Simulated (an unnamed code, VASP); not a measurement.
**Cross-check of PtC between VASP and the unnamed code**

Aim: how closely do two programs agree when they are given the same cell, functional and k mesh? The cell is generated by rule, not measured, and may not be a known phase. The cell is taken from a series of runs on this material, whose earlier steps may have relaxed, scaled, displaced or heated it; both programs get it as it stands.

Method: plane waves, with VASP 6.6.1 beside it; PBEsol, in the unnamed code.

The structure was built from a prototype and need not be the compound's stable phase.

## 1. The starting structure

It takes space group C2/m (No. 12, monoclinic). Conventional cell: a = 16.188 Å, b = 3.115 Å, c = 5.187 Å, α = 90.00°, β = 90.00°, γ = 90.00°. Pt has 6 C at 2.06 to 2.38 Å nearest. Nearest to Pt lie 6 C at 2.22 to 2.34 Å. Nearest to Pt lie 6 C at 2.07 to 2.39 Å. Nearest to Pt lie 6 C at 2.10 to 2.21 Å. Nearest to C lie 6 Pt at 2.07 to 2.38 Å. Nearest to C lie 6 Pt at 2.06 to 2.39 Å. Farther neighbours are not listed.

## 2. The unnamed code: single point, PBEsol

The unnamed code runs on its default PAW (the set named soft_2) files.

With cell and atoms fixed, the geometry can't cause a difference; cores, projectors, grids and the points listed under the comparison can.

The input, input.yaml:

```yaml
crystal:
  lattice:
    - [-3.1153338582, 3.085e-06, 0.0]
    - [0.0, 0.0, -5.186655658]
    - [1.5576589139, -8.0938763299, 0.0]
  atoms:
    - { symbol: Pt, position: [0.6660067171, 1.0106479479, 0.3320134342] }
    - { symbol: Pt, position: [0.0006599292, 0.9893523805, 0.0013198584] }
    - { symbol: Pt, position: [0.3333333297, 1.0000000578, 0.6666666595] }
    - { symbol: Pt, position: [0.6673266162, 0.5106479479, 0.3346532324] }
    - { symbol: Pt, position: [-0.0006599292, 0.4893523805, -0.0013198584] }
    - { symbol: Pt, position: [0.3333333369, 0.5000000578, 0.6666666738] }
    - { symbol: C, position: [0.2222222222, 0.7101093815, 0.4444444444] }
    - { symbol: C, position: [0.5555555556, 0.79241539, 0.1111111111] }
    - { symbol: C, position: [0.8888888889, 0.7474737815, 0.7777777778] }
    - { symbol: C, position: [0.7777777778, 0.2525257715, 0.5555555556] }
    - { symbol: C, position: [0.1111111111, 0.2075834575, 0.2222222222] }
    - { symbol: C, position: [0.4444444444, 0.2898908626, 0.8888888889] }
kpoints:
  mp_grid: { grid: [10, 6, 10] }
hamiltonian:
  xc: pbesol
scf:
  occupations: { method: methfessel_paxton, width: 0.15 }
output:
  forces: true
  stress: true
  eigenvalues: true
```

On the command line:

```
dft run input.yaml --threads 4 --pin off --max-ram 7168MiB --backend cpu --events-out ev --progress --plain --runs-dir out
```

Numbers of over 12 decimals in the logs are rounded to 6 here.

The program printed:

```text
Warning: the atoms were moved onto the symmetric positions of the space group found under crystal.symmetry.tolerance 1.0e-5 (fractional; no operation is sought that the atoms, as they stand in a round, miss by more than twice it, and no atom is moved by as much as it), and the run uses the moved positions. Before a round's move an operation carried an atom to 5.47e-6 Å from where it should land, the largest such dist [...]
Engine: dft, x86_64-unknown-linux-gnu
Pseudopotentials: kind: paw
Pseudopotential: Pt, paw, valence charge 18, recommended cutoff 420 eV (normal), Pt.paw
Pseudopotential: C, paw, valence charge 4, recommended cutoff 420 eV (normal), C.paw
Functional definition: PBEsol
  exchange = pbesol_x
  correlation = pbesol_c
Crystal: 12 atoms, lattice volume = 130.782 Å³
Basis set: ecut = 420 eV, 2567 PW (Γ), exchange–correlation on 48×72×120 points (8 copies of the dense FFT grid, shifted against one another)
Bands: 80, of which v1, the nominal top of the filled ones, is band 66 counted from 1 (65 counted from 0)
Symmetry: 4 space group operations
Space group: C2/m (ITA 12), of the structure as read, at distance tolerance 5.1e-5 Å
k-points: 172 of 600
Non-local potential: Pt, projectors of the file, l = 0: 3, l = 1: 2, l = 2: 2, l = 3: 1
Non-local potential: C, projectors of the file, l = 0: 2, l = 1: 2, l = 2: 1
PAW form: soft (Blöchl's): semilocal exchange-correlation on the pseudo side does not see the compensation charge
PAW frozen core: Pt, regenerated for the run's functional, and the local potential with it (the file was generated under x = pbe(κ = 0.804, μ = 0.219515), c = pbe(β = 0.066725))
PAW frozen core: C, regenerated for the run's functional, and the local potential with it (the file was generated under x = pbe(κ = 0.804, μ = 0.219515), c = pbe(β = 0.066725))
PAW one-centre angular grid: Pt, 590 points (default); XC on 64 Gauss nodes
PAW one-centre angular grid: C, 110 points (default); XC on 64 Gauss nodes
Initial density: superposition of atomic densities (neutral atoms: chi_scale 0, normalization atom), corrected by the library's trained network
Initial wavefunctions: pseudopotential atomic-orbital guess
Functional: x = pbesol(κ = 0.804, μ = 0.123457), c = pbesol(β = 0.046)
SCF iter   1: F=—  HF=-75768.354616 eV  |F-HF|=—  |Δ(HF+E_count)|=         —  Δρ=1.01e-2  dr2=9.75e-2  ethr=1.77e-3  ⟨swp⟩=5.4  Hψ=49042  notcnv=0  defer=5
preconditioner: auto → Kerker (q_TF=auto, 2.733 Å⁻¹)  [metal: Δε(μ)=0.001 eV  Ē_g=8.872 eV  σ=0.150 eV  W_gap=0.01  n_scr=50 (ndim 8)  ℏωp=29.8 eV  f_vac=0.000  D(μ)=5.19/eV (n_scr^D=50)]
SCF iter   2: F=—  HF=-75768.338058 eV  |F-HF|=—  |Δ(HF+E_count)|=   1.66e-2  S|Δr|=    0.00e0  Δρ=5.41e-3  dr2=3.15e-2  ethr=7.38e-5  ⟨swp⟩=1.8  Hψ=16370  notcnv=0  defer=6
SCF iter   3: F=—  HF=-75768.330218 eV  |F-HF|=—  |Δ(HF+E_count)|=   7.84e-3  S|Δr|=    0.00e0  Δρ=8.49e-4  dr2=1.52e-3  ethr=2.39e-5  ⟨swp⟩=2.0  Hψ=18926  notcnv=0  defer=6
SCF iter   4: F=—  HF=-75768.329906 eV  |F-HF|=—  |Δ(HF+E_count)|=   3.12e-4  S|Δr|=    0.00e0  Δρ=2.08e-4  dr2=1.16e-4  ethr=1.16e-6  ⟨swp⟩=2.1  Hψ=18601  notcnv=0  defer=6
SCF iter   5: F=—  HF=-75768.329897 eV  |F-HF|=—  |Δ(HF+E_count)|=   8.89e-6  S|Δr|=    0.00e0  Δρ=5.59e-5  dr2=4.41e-6  ethr=8.81e-8  ⟨swp⟩=2.0  Hψ=19425  notcnv=0  defer=6
SCF iter   6: F=—  HF=-75768.329904 eV  |F-HF|=—  |Δ(HF+E_count)|=   7.59e-6  S|Δr|=    0.00e0  Δρ=1.14e-5  dr2=2.62e-7  ethr=3.34e-9  ⟨swp⟩=2.0  Hψ=19557  notcnv=0  defer=6
SCF iter   7: F=-75768.329904 eV  HF=-75768.329904 eV  |F-HF|=2.21e-8  |Δ(HF+E_count)|=   1.58e-8  S|Δr|=    0.00e0  Δρ=3.44e-6  dr2=3.22e-8  ethr=7.58e-11  ⟨swp⟩=8.9  Hψ=51714  notcnv=0
SCF 1 converged in 7 iterations: F = -75768.329904 eV  dr2 = 3.22e-8
  greatest PAW one-centre occupation: 1.000 electrons in one spin orbital (limit 2), on the Pt atom at site 5 (counted from 0), in its partial waves of l = 0
SCF converged after 7 iterations
Stability not checked: this state was not tested for a lower state beside it, because cold or Methfessel-Paxton smearing, or corrected tetrahedra, fill the levels in a way that the test cannot read (fill_not_monotonic; see scf.lower_state_search)
Free energy (F): -75768.329904 eV
Harris-Foulkes:  -75768.329904 eV  (|F-HF|=2.21e-8)
Internal energy: -75768.331337 eV  (E = F + TS)
E sigma→0 (E₀):  -75768.330263 eV
Entropy (-TS):   0.001433 eV (0.119 meV/atom)
Fermi energy:    20.120874 eV
--- Per-component energies (eV) ---
  E_band       = -968.151679
  E_kinetic    = 4345.690925
  E_local      = -10625.498222  (includes V_loc(G=0)·N_el)
  E_nonlocal   = 1372.468900
  E_hartree    = 3944.428959
  E_xc         = -1847.274087
  E_vxc        = -2169.436479  (∫ρ·V_xc dr)
  E_paw        = -56464.687533  (= ΣΔE_a)
  E_vpaw       = -1780.241420  (= ΣTr[D̂ρ^β])
  E_aug_tail   = 0.001192  (compensation charges beyond the density's cutoff)
  E_ewald      = -16495.309962
  E_core_change = 1.848490  (= ΣΔE_core)
  E_smearing   = 0.001433  (= −TS)
  E_closure    = 0.000000  (closes the sum)
  Σ components = -75768.329904   (vs F -75768.329904, Δ=0.00e0)
--- Forces (eV/Å), atoms counted from 1 ---
  atom   1  Pt    -0.00000046    -0.46241076     0.18333091
  atom   2  Pt     0.00000046     0.46241076    -0.18333091
  atom   3  Pt    -0.00000000     0.00000000     0.00000000
  atom   4  Pt     0.00000036     0.36066034     0.03447833
  atom   5  Pt    -0.00000036    -0.36066034    -0.03447833
  atom   6  Pt     0.00000000     0.00000000     0.00000000
  atom   7  C     -0.00000005    -0.04590509    -0.54996394
  atom   8  C     -0.00000020    -0.20383707     0.68015456
  atom   9  C      0.00000007     0.07139775    -0.02990347
  atom  10  C     -0.00000007    -0.07139775     0.02990347
  atom  11  C      0.00000020     0.20383707    -0.68015456
  atom  12  C      0.00000005     0.04590509     0.54996394
  max |Σ_I F_I| component: 6.94e-17 eV/Å
--- Stress (GPa, compression-positive) ---
        2.871634       0.000002       0.000000
        0.000002       4.994341       0.274186
        0.000000       0.274186       6.515904
  P = ⅓ Tr σ = 4.7940 GPa (47.940 kbar)
--- Band table (eV; the first three rows and the last of 172) ---
  k-point 0: bands = [... 62 lower, 19.5255, 19.8471, 19.9845, 20.2033, 20.4039, 20.4784, 20.6420, 21.2618, ... 10 higher]
  k-point 1: bands = [... 62 lower, 19.4304, 19.8029, 20.0534, 20.1990, 20.2449, 20.6602, 20.6761, 21.2576, ... 10 higher]
  k-point 2: bands = [... 62 lower, 19.2145, 19.6588, 19.8871, 20.3191, 20.3389, 20.7592, 20.8297, 21.2447, ... 10 higher]
  k-point 171: bands = [... 62 lower, 18.4508, 18.6464, 18.8139, 19.0285, 20.6741, 20.7631, 21.5905, 21.7097, ... 10 higher]
```

Run time: 18 s. Hardware: 4 threads of Intel Xeon 6975P-C (Granite Rapids), shared host.

The column dr2 measures how far the density is from self-consistency, as an energy; F and HF (Harris–Foulkes) agree once it is small.

The run ends at a pressure of 4.79 GPa, with forces up to 0.71 eV/Å.

## 3. VASP: single point, PBEsol

The same cell, functional, mesh and smearing now go to VASP, with its own data sets.

Lines of VASP's logs that name or quote its potential files are left out.

The input, INCAR:

```
SYSTEM = PtC
PREC = Accurate
ENCUT = 600
EDIFF = 1E-06
NELM = 120
ISMEAR = 1
SIGMA = 0.15
LREAL = .FALSE.
ALGO = Normal
GGA = PS
NBANDS = 54
LASPH = .TRUE.
LORBIT = 11
LWAVE = .FALSE.
LCHARG = .FALSE.
ISIF = 2
GGA_COMPAT = .FALSE.
KPAR = 2
```

The input, POSCAR:

```
PtC
1.0
   -3.1153338582      0.0000030850      0.0000000000
    0.0000000000      0.0000000000     -5.1866556580
    1.5576589139     -8.0938763299      0.0000000000
Pt C
6 6
Direct
    0.6660067171      0.0106479479      0.3320134342
    0.0006599292      0.9893523805      0.0013198584
    0.3333333231      0.0000001642      0.6666666463
    0.6673265958      0.5106479479      0.3346531917
    0.9993400504      0.4893523805      0.9986801009
    0.3333333231      0.5000001642      0.6666666463
    0.2222222120      0.7101094236      0.4444444240
    0.5555555454      0.7924161304      0.1111110907
    0.8888888787      0.7474741692      0.7777777574
    0.7777777676      0.2525261592      0.5555555352
    0.1111111009      0.2075841979      0.2222222018
    0.4444444343      0.2898909047      0.8888888686
```

The input, KPOINTS:

```
Automatic mesh
0
Gamma
10 6 10
0 0 0
```

Potentials, in the order of the species: Pt and C (PBE family, release 64).

On the command line:

```
mpirun -np 2 vasp_std
```

The program printed:

```text
[banner, memory and clock lines left out]
running    2 mpi-ranks, on    1 nodes
 distrk:  each k-point on    1 cores,    2 groups
 distr:  one band on    1 cores,    1 groups

 POSCAR found type information on POSCAR PtC
 POSCAR found :  2 types and      12 ions
|                                                                             |
|               ----> ADVICE to this user running VASP <----                  |
|                                                                             |
|     You enforced a specific xc type in the INCAR file but a different       |
|     [... a line on the potential file left out ...]
|     I HOPE YOU KNOW WHAT YOU ARE DOING!                                     |
|                                                                             |

 LDA part: xc-table for (Slater+PW92), standard interpolation
 POSCAR, INCAR and KPOINTS ok, starting setup
 FFT: planning ... GRIDC
 FFT: planning ... GRID_SOFT
 FFT: planning ... GRID
 WAVECAR not read
 entering main loop
       N       E                     dE             d eps       ncg     rms          rms(c)
DAV:   1     0.553489590900E+03    0.55349E+03   -0.46535E+04 18576   0.169E+03
DAV:   2    -0.585140633709E+02   -0.61200E+03   -0.58334E+03 20714   0.353E+02
DAV:   3    -0.957950336017E+02   -0.37281E+02   -0.35822E+02 21796   0.786E+01
DAV:   4    -0.968413979308E+02   -0.10464E+01   -0.10374E+01 21414   0.135E+01
DAV:   5    -0.968672022148E+02   -0.25804E-01   -0.25786E-01 22770   0.190E+00    0.573E+01
DAV:   6    -0.867607167715E+02    0.10106E+02   -0.58251E+01 21474   0.423E+01    0.294E+01
DAV:   7    -0.855113473290E+02    0.12494E+01   -0.14221E+01 19990   0.225E+01    0.161E+01
DAV:   8    -0.853647089216E+02    0.14664E+00   -0.35036E+00 21514   0.138E+01    0.736E+00
DAV:   9    -0.849728014799E+02    0.39191E+00   -0.15312E+00 21304   0.873E+00    0.190E+00
DAV:  10    -0.849556620895E+02    0.17139E-01   -0.13647E-01 19376   0.232E+00    0.620E-01
DAV:  11    -0.849545982499E+02    0.10638E-02   -0.12650E-02 21198   0.667E-01    0.333E-01
DAV:  12    -0.849546105953E+02   -0.12345E-04   -0.13206E-03 20840   0.209E-01    0.132E-01
DAV:  13    -0.849545587243E+02    0.51871E-04   -0.23386E-04 21312   0.971E-02    0.297E-02
DAV:  14    -0.849545549375E+02    0.37868E-05   -0.52843E-05 21176   0.430E-02    0.165E-02
DAV:  15    -0.849545539737E+02    0.96384E-06   -0.75821E-06 20534   0.179E-02
   1 F= -.84954554E+02 E0= -.84954939E+02  d E =0.115471E-02
```

(Part 1 of 2 ends here.)

[Lines on the potential files, build, host, timing and source positions are cut from VASP's logs without a mark.]

[Logs are printed without paths, hosts, clocks, repeated set-up lines and the standing remarks that a program may print on its own settings, such as how far it seeks lower states.]

[Hosts, paths, dates, database ids (printed as entryN), source tags and the programs' standing remarks are cut or masked in the printed files.]

[VASP runs that did not converge can be left out without a line of their own.]
